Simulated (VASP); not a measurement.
## VASP 6.6.1 run: Li$_{2}$S

INCAR

```
LASPH = .TRUE.
LCHARG = .FALSE.
NBANDS = 13
EDIFF = 1E-7
NELM = 6
GGA = CA
LWAVE = .FALSE.
IBRION = 2
NSW = 30
PREC = Accurate
LREAL = .FALSE.
EDIFFG = -5E-3
ISIF = 3
SIGMA = 0.02
ISMEAR = -1
ENCUT = 600
```

KPOINTS

```
KPOINTS created by Atomic Simulation Environment
0
Gamma
8 8 8
0 0 0
```

POSCAR

```
S  Li
 1.0000000000000000
    -0.0000000000000000    2.8528286956102171    2.8528286956102171
     2.8528286956102171   -0.0000000000000000    2.8528286956102171
     2.8528286956102171    2.8528286956102171    0.0000000000000000
 S   Li
   1   2
Cartesian
 -0.0000000000000000  0.0000000000000000  0.0000000000000000
  1.4264143478051083  1.4264143478051083  1.4264143478051083
  4.2792430434153257  4.2792430434153257  4.2792430434153257
```

The recommended LDA PAW datasets give the neutral cell 12 valence electrons.

Command

```
mpirun -np 1 vasp_std
```

OSZICAR

```
N       E                     dE             d eps       ncg     rms          rms(c)
DAV:   1     0.497550022661E+02    0.49755E+02   -0.56398E+03   754   0.981E+02
DAV:   2    -0.554378650544E+01   -0.55299E+02   -0.52843E+02   905   0.206E+02
DAV:   3    -0.131492727349E+02   -0.76055E+01   -0.75553E+01  1446   0.493E+01
DAV:   4    -0.133221636019E+02   -0.17289E+00   -0.17282E+00  1014   0.106E+01
DAV:   5    -0.133264149943E+02   -0.42514E-02   -0.42512E-02  1205   0.129E+00    0.386E+00
DAV:   6    -0.130178668929E+02    0.30855E+00   -0.49836E-01   918   0.275E+00
   1 F= -.13017867E+02 E0= -.13017867E+02  d E =-.130179E+02
       N       E                     dE             d eps       ncg     rms          rms(c)
DAV:   1    -0.129715098890E+02    0.35491E+00   -0.15403E-01  1356   0.286E+00    0.111E+00
DAV:   2    -0.129632556913E+02    0.82542E-02   -0.41685E-02   990   0.117E+00    0.821E-01
...
DAV:   6    -0.130171199327E+02    0.72637E-05   -0.56301E-05  1010   0.599E-02
  22 F= -.13017120E+02 E0= -.13017120E+02  d E =-.342704E-01
       N       E                     dE             d eps       ncg     rms          rms(c)
DAV:   1    -0.130194566885E+02   -0.23295E-02   -0.34687E-02   793   0.120E+00    0.327E-01
DAV:   2    -0.130177845954E+02    0.16721E-02   -0.59125E-03  1073   0.459E-01    0.155E-01
DAV:   3    -0.130175071139E+02    0.27748E-03   -0.75601E-04   847   0.146E-01    0.823E-02
DAV:   4    -0.130174778282E+02    0.29286E-04   -0.53908E-05  1241   0.419E-02    0.390E-02
DAV:   5    -0.130174728966E+02    0.49316E-05   -0.13257E-05  1373   0.202E-02    0.173E-02
DAV:   6    -0.130174728120E+02    0.84640E-07   -0.14367E-06  1047   0.954E-03
  23 F= -.13017473E+02 E0= -.13017473E+02  d E =-.346233E-01
```

Standard output (part)

```
...
|     density mixing parameters otherwise.                                    |
 trial-energy change:    0.055728  1 .order    0.006997   -0.009140    0.023134
 bond charge predicted
|     The electronic self-consistency was not achieved in the given           |
|     number of steps (NELM). The forces and other quantities evaluated       |
|     might not be reliable so examine the results carefully. If you find     |
|     spurious results, we suggest increasing NELM, if you were close to      |
|     convergence or switching to a different ALGO or adjusting the           |
|     density mixing parameters otherwise.                                    |
 curvature:  -0.14 expect dE=-0.605E-02 dE for cont linesearch -0.605E-02
 ZBRENT: interpolating
 opt :   0.0896  next Energy=   -13.018276 (dE=-0.409E-03)
 bond charge predicted
 curvature:  -0.01 expect dE=-0.373E-03 dE for cont linesearch -0.373E-03
 ZBRENT: interpolating
 opt :   0.0292  next Energy=   -13.018000 (dE=-0.134E-03)
 bond charge predicted
 curvature:  -0.00 expect dE=-0.130E-03 dE for cont linesearch -0.130E-03
 ZBRENT: interpolating
 opt :   0.0096  next Energy=   -13.017911 (dE=-0.440E-04)
 bond charge predicted
 curvature:  -0.00 expect dE=-0.437E-04 dE for cont linesearch -0.437E-04
 ZBRENT: interpolating
 opt :   0.0032  next Energy=   -13.017881 (dE=-0.145E-04)
 bond charge predicted
 curvature:  -0.00 expect dE=-0.144E-04 dE for cont linesearch -0.144E-04
 ZBRENT: interpolating
 opt :   0.0010  next Energy=   -13.017872 (dE=-0.480E-05)
 bond charge predicted
 curvature:  -0.00 expect dE=-0.480E-05 dE for cont linesearch -0.480E-05
 ZBRENT: interpolating
 opt :   0.0003  next Energy=   -13.017868 (dE=-0.159E-05)
 bond charge predicted
 curvature:  -0.00 expect dE=-0.158E-05 dE for cont linesearch -0.158E-05
 ZBRENT: interpolating
 opt :   0.0001  next Energy=   -13.017867 (dE=-0.524E-06)
 bond charge predicted
 curvature:  -0.00 expect dE=-0.524E-06 dE for cont linesearch -0.524E-06
```

It didn't converge.

| ionic step | ΔE (meV/atom) | volume (Å³) | largest force (eV/Å) | pressure (GPa) | electronic steps |
| --- | --- | --- | --- | --- | --- |
| 1 | 0.0 | 46.44 | 0.000 | 1.50 | 6 |
| 2 | 18.6 | 47.42 | 0.000 | -3.72 | 6 |
| 3 | 13.5 | 46.71 | 0.000 | -3.23 | 6 |
| 4 | 12.2 | 46.52 | 0.000 | -3.10 | 6 |
| 5 | 11.9 | 46.46 | 0.000 | -3.06 | 6 |
| 6 | 11.7 | 46.45 | 0.000 | -3.05 | 4 |
| 7 | 11.7 | 46.44 | 0.000 | -3.04 | 3 |
| 17 | 11.7 | 46.44 | 0.000 | -3.04 | 2 |
| 18 | 11.7 | 46.44 | 0.000 | -3.04 | 2 |
| 19 | 11.7 | 46.44 | 0.000 | -3.04 | 2 |
| 20 | 9.4 | 46.05 | 0.000 | -2.75 | 6 |
| 21 | 3.9 | 44.91 | 0.000 | -1.82 | 6 |
| 22 | 0.2 | 42.68 | 0.000 | 0.34 | 6 |
| 23 | 0.1 | 43.01 | 0.000 | 0.00 | 6 |

Q: What is wrong with this input?

A: Too few electronic steps. It didn't converge.

The VASP run behind this (3 atoms in its input) lasted 2 min of wall time on one MPI rank of Intel Xeon Platinum 8488C. The host was shared, so the time is rough.
